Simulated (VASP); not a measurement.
These are PBE GGA, VASP's PBE PAW potentials (set 64) (plane waves; VASP) values and carry that method's errors.

A VASP calculation is set up with these files.

INCAR:
```
ALGO  =  Normal
DIPOL  =  0.5 0.5 0.5
EDIFF  =  1E-6
ENCUT  =  350
GGA  =  PE
IDIPOL  =  3
ISMEAR  =  1
LASPH  =  .TRUE.
LCHARG  =  .FALSE.
LDIPOL  =  .TRUE.
LORBIT  =  11
LREAL  =  Auto
LVHAR  =  .TRUE.
LWAVE  =  .FALSE.
NELM  =  100
NELMIN  =  4
PREC  =  Normal
SIGMA  =  0.1
SYMPREC  =  1E-4
SYSTEM  =  Si slab of Si/Ag
```

File KPOINTS:
```
Automatic mesh
0
Gamma
4 4 1
0 0 0
```

POSCAR:
```
Si slab of Si/Ag
1.0
  7.6805940000   0.0000000000   0.0000000000
 -3.8402970000   6.6515890000   0.0000000000
  0.0000000000   0.0000000000  22.0550760000
Si
24
direct
  0.3333330000   0.1666670000   0.3725590608
  0.0000000000   0.0000000000   0.3410355250
  0.1666670000   0.3333330000   0.5173461236
  0.3333330000   0.1666670000   0.4826538764
  0.0000000000   0.0000000000   0.6589644750
  0.1666670000   0.3333330000   0.6274409392
  0.3333330000   0.6666670000   0.3725590608
  0.0000000000   0.5000000000   0.3410355250
  0.1666670000   0.8333330000   0.5173461236
  0.3333330000   0.6666670000   0.4826538764
  1.0000000000   0.5000000000   0.6589644750
  0.1666670000   0.8333330000   0.6274409392
  0.8333330000   0.1666670000   0.3725590608
  0.5000000000   0.0000000000   0.3410355250
  0.6666670000   0.3333330000   0.5173461236
  0.8333330000   0.1666670000   0.4826538764
  0.5000000000   0.0000000000   0.6589644750
  0.6666670000   0.3333330000   0.6274409392
  0.8333330000   0.6666670000   0.3725590608
  0.5000000000   0.5000000000   0.3410355250
  0.6666670000   0.8333330000   0.5173461236
  0.8333330000   0.6666670000   0.4826538764
  0.5000000000   0.5000000000   0.6589644750
  0.6666670000   0.8333330000   0.6274409392
```

POTCAR, in this order: Si (PBE.64 set). Program: vasp_std. Read from the step before: WAVECAR.

Output of the run:

OSZICAR:
```
       N       E                     dE             d eps       ncg     rms          rms(c)
DAV:   1    -0.120585117813E+03   -0.12059E+03   -0.33701E-05   537   0.159E-02    0.493E-03
DAV:   2    -0.120585116264E+03    0.15487E-05   -0.92574E-06   563   0.924E-03    0.356E-03
DAV:   3    -0.120585116181E+03    0.83711E-07   -0.11096E-06   289   0.321E-03    0.201E-03
DAV:   4    -0.120585116193E+03   -0.12365E-07   -0.29352E-07   289   0.216E-03
   1 F= -.12058512E+03 E0= -.12058939E+03  d E =0.128116E-01
```

**OUTCAR**
```
------------------------ aborting loop because EDIFF is reached ----------------------------------------
  FORCE on cell =-STRESS in cart. coord.  units (eV):
  Direction    XX          YY          ZZ          XY          YZ          ZX
  --------------------------------------------------------------------------------------
  Total        4.2398570      4.2398563      0.3903721      0.0000000      0.0000000      0.0000000
  in kB        6.0288297      6.0288288      0.5550864      0.0000000      0.0000000      0.0000000
  external PRESSURE =       4.2042483 kB  Pullay stress =       0.0000000 kB
  volume of cell :     1126.75
      direct lattice vectors                 reciprocal lattice vectors
     7.680594000  0.000000000  0.000000000     0.130198263  0.075170008  0.000000000
    -3.840297000  6.651589000  0.000000000     0.000000000  0.150340016  0.000000000
     0.000000000  0.000000000 22.055076000     0.000000000  0.000000000  0.045341036
 POSITION                                       TOTAL-FORCE (eV/Angst)
 -----------------------------------------------------------------------------------
      1.92014      1.10860      8.21682        -0.000000      0.000000     -0.005346
      0.00000      0.00000      7.52156         0.000000     -0.000000     -0.022400
      0.00000      2.21719     11.41011        -0.000000      0.000000      0.002745
      1.92014      1.10860     10.64497         0.000000     -0.000000     -0.002745
      0.00000      0.00000     14.53351         0.000000      0.000000      0.022400
      0.00000      2.21719     13.83826         0.000000     -0.000000      0.005346
     -0.00000      4.43439      8.21682        -0.000000      0.000000     -0.005346
     -1.92015      3.32579      7.52156        -0.000000     -0.000000     -0.022400
     -1.92014      5.54299     11.41011        -0.000000      0.000000      0.002745
     -0.00000      4.43439     10.64497         0.000000     -0.000000     -0.002745
     -1.92015      3.32579     14.53351         0.000000      0.000000      0.022400
     -1.92014      5.54299     13.83826         0.000000     -0.000000      0.005346
      5.76044      1.10860      8.21682        -0.000000      0.000000     -0.005346
      3.84030      0.00000      7.52156        -0.000000     -0.000000     -0.022400
      3.84030      2.21719     11.41011         0.000000      0.000000      0.002745
      5.76044      1.10860     10.64497        -0.000000     -0.000000     -0.002745
      3.84030      0.00000     14.53351         0.000000      0.000000      0.022400
      3.84030      2.21719     13.83826         0.000000     -0.000000      0.005346
      3.84029      4.43439      8.21682        -0.000000      0.000000     -0.005346
      1.92015      3.32579      7.52156        -0.000000     -0.000000     -0.022400
      1.92015      5.54299     11.41011         0.000000     -0.000000      0.002745
      3.84029      4.43439     10.64497        -0.000000     -0.000000     -0.002745
      1.92015      3.32579     14.53351         0.000000      0.000000      0.022400
      1.92015      5.54299     13.83826         0.000000     -0.000000      0.005346
 -----------------------------------------------------------------------------------
    total drift:                               -0.000000     -0.000000      0.000000
  FREE ENERGIE OF THE ION-ELECTRON SYSTEM (eV)
  ---------------------------------------------------
  free  energy   TOTEN  =      -120.5851161930 eV

  energy  without entropy=     -120.5979278139  energy(sigma->0) =     -120.58938673

 total charge

# of ion       s       p       d       tot
------------------------------------------
    1        0.761   0.916   0.000   1.676
    2        0.795   0.870   0.000   1.665
    3        0.771   0.907   0.000   1.678
    4        0.771   0.907   0.000   1.678
    5        0.795   0.870   0.000   1.665
    6        0.761   0.916   0.000   1.676
    7        0.761   0.916   0.000   1.676
    8        0.795   0.870   0.000   1.665
    9        0.771   0.907   0.000   1.678
   10        0.771   0.907   0.000   1.678
   11        0.795   0.870   0.000   1.665
   12        0.761   0.916   0.000   1.676
   13        0.761   0.916   0.000   1.676
   14        0.795   0.870   0.000   1.665
   15        0.771   0.907   0.000   1.678
   16        0.771   0.907   0.000   1.678
   17        0.795   0.870   0.000   1.665
   18        0.761   0.916   0.000   1.676
   19        0.761   0.916   0.000   1.676
   20        0.795   0.870   0.000   1.665
   21        0.771   0.907   0.000   1.678
   22        0.771   0.907   0.000   1.678
   23        0.795   0.870   0.000   1.665
   24        0.761   0.916   0.000   1.676
--------------------------------------------------
tot         18.611  21.548   0.000  40.159
```
(Selected blocks of OUTCAR.)

The cell is a thin slab with vacuum, built from Si (diamond).
